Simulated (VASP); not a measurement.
# Settings for SO₂F₂: excitations by TDDFT

SO₂F₂, molecule in box, 5 atoms in the cell. LDA, TDDFT by the Casida equation; PAW potentials O, S, F (LDA set). VASP 6.6.1.

Wanted: first excitation within 0.05 eV.

Kernel: local xc kernel.

POSCAR:
```
SO2F2
1.0
   11.3000000000      0.0000000000      0.0000000000
    0.0000000000     11.3000000000      0.0000000000
    0.0000000000      0.0000000000     11.3000000000
O S F
2 1 2
Direct
    0.4656460198      0.4866283172      0.6258123880
    0.5999646004      0.4236991172      0.4629451278
    0.5062743349      0.4914247809      0.5084849579
    0.3990354004      0.4763185862      0.4258920375
    0.5290796446      0.6219291986      0.4768654888
```

The series start from Conduction bands in the pairs: 36; Valence bands in the pairs: 12; Vacuum around the molecule (Å): 9; Plane-wave cutoff (eV): 400. Each series keeps the choices made before it, and each single choice may use up half of a tolerance. Times cover all steps of a run.

## Conduction bands in the pairs

| Conduction bands in the pairs | First excitation (eV) | Time (s) |
|---|---|---|
| 4 | 7.401 | 22 |
| 12 | 7.398 | 23 |
| 24 | 7.394 | 23 |
| 36 | 7.394 | 24 |
| 60 | 7.393 | 34 |
| 100 (reference) | 7.392 | 40 |

Chosen: 4, the loosest value from which every tighter one stays within half of the tolerance.

## Valence bands in the pairs

| Valence bands in the pairs | First excitation (eV) | Time (s) |
|---|---|---|
| 1 | 7.404 | 22 |
| 3 | 7.402 | 22 |
| 6 | 7.401 | 22 |
| 12 (reference) | 7.401 | 22 |

Chosen: 1.

## Vacuum around the molecule (Å)

| Vacuum around the molecule (Å) | First excitation (eV) | Time (s) |
|---|---|---|
| 6 | 7.291 | 8.1 |
| 9 | 7.404 | 22 |
| 12 (reference) | 7.420 | 50 |

Chosen: 9.

## Plane-wave cutoff (eV)

| Plane-wave cutoff (eV) | First excitation (eV) | Time (s) |
|---|---|---|
| 280 | 7.529 | 11 |
| 340 | 7.443 | 16 |
| 400 | 7.404 | 22 |
| 480 (reference) | 7.378 | 31 |

Chosen: 480; the next looser run is off by more than half of the tolerance, so convergence isn't shown beyond this value.

## All choices together

| Input | First excitation (eV) | Time (s) |
|---|---|---|
| one pair of orbitals (naive) | 7.419 | 22 |
| chosen settings | 7.378 | 31 |
| reference settings throughout | 7.378 | 141 |

The chosen settings stay within the tolerance of the reference run, but the reference itself isn't shown to be converged in: Plane-wave cutoff (eV).

## The input

INCAR.step1:
```
PREC = Accurate ; ENCUT = 480
ISMEAR = 0 ; SIGMA = 0.02
EDIFF = 1E-7 ; LASPH = T
LWAVE = T ; LCHARG = F
LOPTICS = T ; ALGO = Normal
NBANDS = 56 ; NEDOS = 2000
CSHIFT = 0.1 ; GGA = CA
```

INCAR.step2:
```
PREC = Accurate ; ENCUT = 480
ISMEAR = 0 ; SIGMA = 0.02
EDIFF = 1E-7 ; LASPH = T
LWAVE = F ; LCHARG = F
ALGO = TDHF ; NBANDS = 56
NBANDSO = 1 ; NBANDSV = 4
IBSE = 2 ; NBSEEIG = 6
LHARTREE = T ; LADDER = F
LFXC = T ; ENCUTGW = 150
GGA = CA ; PRECFOCK = Fast
ANTIRES = 0 ; OMEGAMAX = 25
CSHIFT = 0.15 ; NOMEGA = 1000
ISTART = 1
```

KPOINTS:
```
k-points
0
Gamma
  1 1 1
```

Commands (each step's output is kept before the next begins):
```
cat potpaw_LDA.64/O/POTCAR potpaw_LDA.64/S/POTCAR potpaw_LDA.64/F/POTCAR > POTCAR
cp INCAR.step1 INCAR
mpirun -np 4 vasp_gam > vasp.out
cp INCAR.step2 INCAR
mpirun -np 4 vasp_gam > vasp.out
```

The naive input happens to agree within the tolerance here, in 22 s.

The chosen input took VASP 6.6.1 31 s on 4 cores (Intel Xeon 6975P-C (Granite Rapids)), a shared host.
